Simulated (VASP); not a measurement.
Given:

```
GaN
1.0
    0.00000     2.28238     2.28238
    2.28238     0.00000     2.28238
    2.28238     2.28238     0.00000
Ga N
1 1
Direct
  0.00000   0.00000   0.00000
  0.25000   0.25000   0.25000
```

Method: optB86b-vdW, VASP's PBE PAW potentials (set 64) (plane waves; VASP). Run with 520 eV cut-off, 10×10×10 Γ-centred mesh, Gaussian smearing of 0.050 eV, potentials Ga_d N.

Q: The job: GaN (zinc blende), 2 atoms, optB86b-vdW, static run, 520 eV, 10×10×10 Γ-centred mesh. Roughly how much core time does it take on a busy server core?

A: About 20 core-seconds (one run on a shared machine, a rough figure). It had 47 irreducible k-points, 13 bands, up to 656 plane waves and 14 electronic steps.

The compound is GaN in the zinc blende structure, a metastable form; wurtzite is the usual one. This cell is one point of a volume scan, at 1.03 of the reference volume.
